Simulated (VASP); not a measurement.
# NiPtF6 (P1) in VASP: single point with r2SCAN

Aim: the single point of NiPtF6 with r2SCAN.

Everything below comes from runs of VASP 6.6.1. Logs are shortened: lines on timing, memory, paths and dates and some standing lists are left out, and cuts for length are marked.

### Step 1. The cell of the first run

The typed cell holds 8 atoms: a = 4.845 Å, b = 4.868 Å, c = 5.364 Å, α = 60.74°, β = 117.25°, γ = 123.92°.

### Step 2. Single point, r2SCAN

File POSCAR:

```
NiPtF6
1.0
    4.8422740000     -0.1729600000      0.0362400000
   -2.5709250000      4.1329380000      0.0539050000
   -2.4375460000      1.5122250000      4.5325660000
Ni F Pt
1 6 1
Direct
    0.5019430000      0.4918940000      0.4898210000
    0.2214890000      0.1202250000      0.7222260000
    0.8704590000      0.3574590000      0.7476520000
    0.5964920000      0.7514020000      0.7432520000
    0.8090310000      0.9035220000      0.2395390000
    0.0992020000      0.6178180000      0.2534820000
    0.3978770000      0.2337420000      0.2848170000
    0.9949630000      0.9899150000      0.0132450000
```

File INCAR.step1:

```
SYSTEM = NiPtF6
ALGO     = Normal         ! electronic algorithm
EDIFF    = 1E-4           ! SCF threshold, eV
ENCUT    = 520            ! plane-wave cutoff, eV
GGA      = PE             ! functional
ISMEAR   = -1             ! smearing method
LASPH    = .True.         ! aspherical terms in the spheres
LCHARG   = .False.        ! write CHGCAR
LREAL    = .False.        ! projectors in reciprocal space
LWAVE    = .True.         ! write WAVECAR
NBANDS   = 41             ! bands
NELM     = 100            ! most SCF steps
PREC     = Accurate       ! precision mode
SIGMA    = 0.1126         ! smearing width, eV
```

File INCAR.step2:

```
SYSTEM = NiPtF6
ALGO     = Normal         ! electronic algorithm
EDIFF    = 1E-6           ! SCF threshold, eV
ENCUT    = 520            ! plane-wave cutoff, eV
ISIF     = 2              ! what is computed and relaxed
ISMEAR   = -1             ! smearing method
ISTART   = 1            
LASPH    = .True.         ! aspherical terms in the spheres
LCHARG   = .False.        ! write CHGCAR
LMIXTAU  = .True.       
LREAL    = .False.        ! projectors in reciprocal space
LWAVE    = .False.        ! write WAVECAR
METAGGA  = R2SCAN         ! meta-GGA
NBANDS   = 41             ! bands
NELM     = 100            ! most SCF steps
PREC     = Accurate       ! precision mode
SIGMA    = 0.1126         ! smearing width, eV
```

File KPOINTS:

```
k-points
0
Gamma
  5 5 4
  0 0 0
```

Potentials or basis: VASP PAW PBE potentials, release 64 (Ni, F, Pt).

The run is started by

```bash
> cat potpaw_PBE.64/Ni/POTCAR potpaw_PBE.64/F/POTCAR potpaw_PBE.64/Pt/POTCAR > POTCAR
> cp INCAR.step1 INCAR
> mpirun -np 1 vasp_std > vasp.out
> cp INCAR.step2 INCAR
> mpirun -np 1 vasp_std > vasp.out
```

OUTCAR:

```text
SYSTEM = NiPtF6
   EDIFF = 1E-6
   ENCUT = 520
   ISIF = 2
   ISMEAR = -1
   ISTART = 1
   LASPH = .True.
   LREAL = .False.
   METAGGA = R2SCAN
   NELM = 100
   PREC = Accurate

 ion  position               nearest neighbor table
   1  0.502  0.492  0.490-   7 1.78   2 1.81   3 1.92   5 1.98   6 2.03   4 2.03
   2  0.221  0.120  0.722-   1 1.81   8 1.97
   3  0.870  0.357  0.748-   8 1.88   1 1.92
   4  0.596  0.751  0.743-   8 1.94   1 2.03
   5  0.809  0.904  0.240-   8 1.59   1 1.98
   6  0.099  0.618  0.253-   8 1.83   1 2.03
   7  0.398  0.234  0.285-   1 1.78   8 1.96
   8  0.995  0.990  0.013-   5 1.59   6 1.83   3 1.88   4 1.94   7 1.96   2 1.97

  LATTYP: Found a triclinic cell.
 ALAT       =     8.5730151669
 B/A-ratio  =     0.5677840592
 C/A-ratio  =     0.6221714895
 COS(alpha) =     0.0154446502
 COS(beta)  =     0.2619711422
 COS(gamma) =     0.8831912547

  Lattice vectors:

 A1 = (  -7.4131990000,   4.3058980000,   0.0176650000)
 A2 = (  -2.5709250000,   4.1329380000,   0.0539050000)
 A3 = (  -2.4047280000,  -1.3392650000,  -4.5688060000)

Analysis of symmetry for initial positions (statically):
=====================================================================
 Subroutine PRICEL returns:
 Original cell was already a primitive cell.

 Routine SETGRP: Setting up the symmetry group for a
 triclinic supercell.

 Subroutine GETGRP returns: Found  1 space group operations
 (whereof  1 operations were pure point group operations)
 out of a pool of  2 trial point group operations.

The static configuration has the point symmetry C_1 .

Analysis of symmetry for dynamics (positions and initial velocities):
=====================================================================
 Subroutine PRICEL returns:
 Original cell was already a primitive cell.

 Routine SETGRP: Setting up the symmetry group for a
 triclinic supercell.

 Subroutine GETGRP returns: Found  1 space group operations
 (whereof  1 operations were pure point group operations)
 out of a pool of  2 trial point group operations.

The dynamic configuration has the point symmetry C_1 .

 Subroutine INISYM returns: Found  1 space group operations
 (whereof  1 operations are pure point group operations),
 and found     1 'primitive' translations

----------------------------------------------------------------------------------------

                                     Primitive cell

  volume of cell :      88.5461

  direct lattice vectors                    reciprocal lattice vectors
     4.842274000 -0.172960000  0.036240000     0.210639327  0.130118515  0.069866512
    -2.570925000  4.132938000  0.053905000     0.009472527  0.248867596 -0.077936886
    -2.437546000  1.512225000  4.532566000    -0.001796816 -0.004000097  0.220993853

  length of vectors
     4.845497497  4.867621351  5.364010580     0.257256844  0.260957788  0.221037355

  position of ions in fractional coordinates (direct lattice)
     0.501943000  0.491894000  0.489821000
     0.221489000  0.120225000  0.722226000
     0.870459000  0.357459000  0.747652000
     0.596492000  0.751402000  0.743252000
     0.809031000  0.903522000  0.239539000
     0.099202000  0.617818000  0.253482000
     0.397877000  0.233742000  0.284817000
     0.994963000  0.989915000  0.013245000

  ion indices of the primitive-cell ions
   primitive index   ion index
                 1           1
                 2           2
                 3           3
                 4           4
                 5           5
                 6           6
                 7           7
                 8           8

----------------------------------------------------------------------------------------

 KPOINTS: k-points

Automatic generation of k-mesh.
 Grid dimensions read from file:
 generate k-points for:    5    5    4

 Generating k-lattice:

  Cartesian coordinates                     Fractional coordinates (reciprocal lattice)
     0.042127865  0.026023703  0.013973302     0.200000000 -0.000000000  0.000000000
     0.001894505  0.049773519 -0.015587377     0.000000000  0.200000000  0.000000000
    -0.000449204 -0.001000024  0.055248463     0.000000000 -0.000000000  0.250000000

  Length of vectors
     0.051451369  0.052191558  0.055259339

  Shift w.r.t. Gamma in fractional coordinates (k-lattice)
     0.000000000  0.000000000  0.000000000

 Subroutine IBZKPT returns following result:
 ===========================================

 Found     51 irreducible k-points:

 Following reciprocal coordinates:
            Coordinates               Weight
  0.000000  0.000000  0.000000      1.000000
  0.200000  0.000000  0.000000      2.000000
  0.400000 -0.000000 -0.000000      2.000000
 -0.000000  0.200000  0.000000      2.000000
  0.200000  0.200000  0.000000      2.000000
  0.400000  0.200000  0.000000      2.000000
[... 16 lines left out ...]
 -0.200000  0.200000  0.250000      2.000000
 -0.000000  0.400000  0.250000      2.000000
 [... further k-points ...]
   k-points           NKPTS =     51   k-points in BZ     NKDIM =     51   number of bands    NBANDS=     41
   number of dos      NEDOS =    301   number of ions     NIONS =      8
   total plane-waves  NPLWV =  51840
   dimension x,y,z NGX =    36 NGY =   36 NGZ =   40
   dimension x,y,z NGXF=    72 NGYF=   72 NGZF=   80
   ions per type =               1   6   1
   NGX,Y,Z   is equivalent  to a cutoff of  12.35, 12.30, 12.40 a.u.
   NGXF,Y,Z  is equivalent  to a cutoff of  24.70, 24.59, 24.79 a.u.
 SYSTEM =  NiPtF6
   PREC   = accura    normal or accurate (medium, high low for compatibility)
   ISTART =      1    job   : 0-new  1-cont  2-samecut
   ICHARG =      0    charge: 1-file 2-atom 10-const
   ISPIN  =      1    spin polarized calculation?
   LNONCOLLINEAR =      F non collinear calculations
   LSORBIT =      F    spin-orbit coupling
   LASPH  =      T    aspherical Exc in radial PAW
   ENCUT  =  520.0 eV  38.22 Ry    6.18 a.u.   9.01  9.05  9.97*2*pi/ulx,y,z
   NELM   =    100;   NELMIN=  2; NELMDL=  0     # of ELM steps
   EDIFF  = 0.1E-05   stopping-criterion for ELM
   LREAL  =      F    real-space projection
   EDIFFG = 0.1E-04   stopping-criterion for IOM
   NSW    =      0    number of steps for IOM
   IBRION =     -1    ionic relax: 0-MD 1-quasi-New 2-CG
   NFREE  =      0    steps in history (QN), initial steepest desc. (CG)
   ISIF   =      2    stress and relaxation
   ISYM   =      2    0-nonsym 1-usesym 2-fastsym
   POTIM  = 0.5000    time-step for ionic-motion
   TEBEG  =    0.0;   TEEND  =   0.0 temperature during run
   PSTRESS=    0.0 pullay stress
   NELECT =      62.0000    total number of electrons
   NUPDOWN=      -1.0000    fix difference up-down
   EMIN   =  10.00;   EMAX   =-10.00  energy-range for DOS
   EFERMI =   0.00;   METHOD = LEGACY
   ISMEAR =    -1;   SIGMA  =   0.11  broadening in eV -4-tet -1-fermi 0-gaus
   EFERMI_NEDOS =   21; number of points for ismear=-14 and -15
   IALGO  =     38    algorithm
   IMIX   =      4    mixing-type and parameters
     AMIX     =   0.40;   BMIX     =  1.00
     AMIX_MAG =   1.60;   BMIX_MAG =  1.00
  volume/ion in A,a.u.               =      11.07        74.69
  Fermi-wavevector in a.u.,A,eV,Ry     =   1.453725  2.747142 28.753406  2.113316
  Thomas-Fermi vector in A             =   2.570958
   LORBIT       =      0    0 simple, 1 ext, 2 COOP (PROOUT), +10 PAW based schemes
   METAGGA = R2SCAN    functional components
   LHFCALC =     F    Hartree Fock is set to
   AEXX    =    0.0000 exact exchange contribution
   IVDW    =     0    specifies the selected vdW correction
   LEPSILON=     F    determine dielectric tensor
   LRPA    =     F    only Hartree local field effects (RPA)
 non-spin polarized calculation
  energy-cutoff  :      520.00
  volume of cell :       88.55
 maximum number of plane-waves:      2404
   NGX = 17   NGY = 19   NGZ = 19

 number of electron      62.0000008 magnetization

 Free energy of the ion-electron system (eV)
  ---------------------------------------------------
  ext. energy  EPLUGINS =         0.00000000
  ---------------------------------------------------
  free energy    TOTEN  =       -91.12831901 eV

  energy without entropy =      -90.86472127  energy(sigma->0) =      -90.99652014

 E-fermi :   3.1739     XC(G=0): -11.1406

 val. band max:        3.1697912987   @ k =   0.0000   0.4000   0.5000
 cond. band min:       3.1783471362   @ k =   0.2000   0.4000   0.5000
 fundamental gap:      0.0085558375
 Fermi energy:         3.1739377185

 k-point     1 :       0.0000    0.0000    0.0000
  band No.  band energies     occupation
      1     -25.0362      2.00000
      2     -23.1466      2.00000
      3     -22.6484      2.00000
      4     -22.2896      2.00000
      5     -22.0848      2.00000
      6     -21.9197      2.00000
[... 33 lines left out ...]
     40      16.6399      0.00000
     41      16.9718      0.00000

 k-point     2 :       0.2000    0.0000    0.0000
  band No.  band energies     occupation
      1     -25.0189      2.00000
      2     -23.0914      2.00000
      3     -22.6812      2.00000
      4     -22.2898      2.00000
      5     -22.1027      2.00000
      6     -21.9607      2.00000
[... 33 lines left out ...]
     40      16.2142      0.00000
     41      16.8150      0.00000

 k-point     3 :       0.4000   -0.0000   -0.0000
  band No.  band energies     occupation
      1     -24.9906      2.00000
      2     -22.9578      2.00000
      3     -22.7650      2.00000
      4     -22.2990      2.00000
      5     -22.1427      2.00000
      6     -22.0191      2.00000
[... 33 lines left out ...]
     40      16.1011      0.00000
     41      16.6394      0.00000

 k-point     4 :      -0.0000    0.2000    0.0000
  band No.  band energies     occupation
      1     -25.0200      2.00000
      2     -23.0915      2.00000
      3     -22.6564      2.00000
      4     -22.3027      2.00000
      5     -22.1037      2.00000
      6     -21.9717      2.00000
[... 825 lines left out ...]
     40      16.3701      0.00000
     41      16.6772      0.00000

 k-point    23 :      -0.2000    0.2000    0.2500
  band No.  band energies     occupation
      1     -25.0121      2.00000
      2     -23.1046      2.00000
      3     -22.6666      2.00000
      4     -22.3001      2.00000
      5     -22.1464      2.00000
      6     -21.9191      2.00000
[... 33 lines left out ...]
     40      16.0739      0.00000
     41      17.1083      0.00000

 k-point    24 :      -0.0000    0.4000    0.2500
  band No.  band energies     occupation
      1     -24.9944      2.00000
      2     -22.9578      2.00000
      3     -22.7503      2.00000
      4     -22.2541      2.00000
      5     -22.1470      2.00000
      6     -22.0684      2.00000
[... 33 lines left out ...]
     40      16.0029      0.00000
     41      16.3954      0.00000

 [... further k-points ...]
[... 5 lines left out ...]
  --------------------------------------------------------------------------------------
  -------------------------------------------------------------------------------------
  Total       26.6472782     11.5563490     21.9590821     -2.5593951     -3.1950237    -12.7670257
  in kB      482.1629559    209.1036605    397.3334853    -46.3103770    -57.8116102   -231.0099672
  external PRESSURE =     362.8667006 kB  Pullay stress =       0.0000000 kB

 VOLUME and BASIS-vectors are now :
 -----------------------------------------------------------------------------
  energy-cutoff  :      520.00
  volume of cell :       88.55
      direct lattice vectors                 reciprocal lattice vectors
     4.842274000 -0.172960000  0.036240000     0.210639327  0.130118515  0.069866512
    -2.570925000  4.132938000  0.053905000     0.009472527  0.248867596 -0.077936886
    -2.437546000  1.512225000  4.532566000    -0.001796816 -0.004000097  0.220993853

 POSITION                                       TOTAL-FORCE (eV/Angst)
 -----------------------------------------------------------------------------------
     -0.02804      2.68687      2.26485        -0.888084      2.261801      0.733674
     -0.99704      1.55074      3.28804         0.310539     -1.177090      0.404839
      1.47356      2.45742      3.43960        -0.833686      2.176265     -0.812027
     -0.85513      4.12629      3.43096        -0.093103     -1.021408     -0.410657
      1.01078      3.95651      1.16375       -15.926281     -0.079424     12.505318
     -1.72587      2.91957      1.18582         2.088278     -2.699873      2.244350
      0.63144      1.32793      1.31797         1.117854     -0.623010     -0.946949
      2.24060      3.93920      0.14945        14.224483      1.162739    -13.718548
 -----------------------------------------------------------------------------------
    total drift:                               -0.001574     -0.002712     -0.000410

  FREE ENERGIE OF THE ION-ELECTRON SYSTEM (eV)
  ---------------------------------------------------
  free  energy   TOTEN  =       -91.1283190073 eV

  energy  without entropy=      -90.8647212680  energy(sigma->0) =      -90.99652014
```

Wall time 16 min (1 thread of AMD EPYC 7R13 (Zen 3), shared host); peak memory 0.3 GiB.

Results:

| Quantity | Value |
| --- | --- |
| Free energy | -91.1283 eV |
| Pressure | 36.3 GPa |
| Largest force | 20.249 eV/Å |
| Band gap on the k mesh | zero (bands 31 and 32 overlap by 0.13 eV) |

Forces on the atoms (eV/Å):
```
Ni   -0.888   2.262   0.734
F     0.311  -1.177   0.405
F    -0.834   2.176  -0.812
F    -0.093  -1.021  -0.411
F   -15.926  -0.079  12.505
F     2.088  -2.700   2.244
F     1.118  -0.623  -0.947
Pt   14.224   1.163 -13.719
```

Caveat: the cell stands under pressure; the PAW data sets were made with another functional, which shifts forces and pressure a little; spin-orbit coupling is left out, which moves the levels of the heavy elements; the run has no spin polarisation; semilocal functionals often make such compounds metallic where correlation or magnetic order opens a gap, which also shifts bond lengths. With open d or f shells a metallic result of r2SCAN can be an artefact of self-interaction; +U or a hybrid may open a gap.
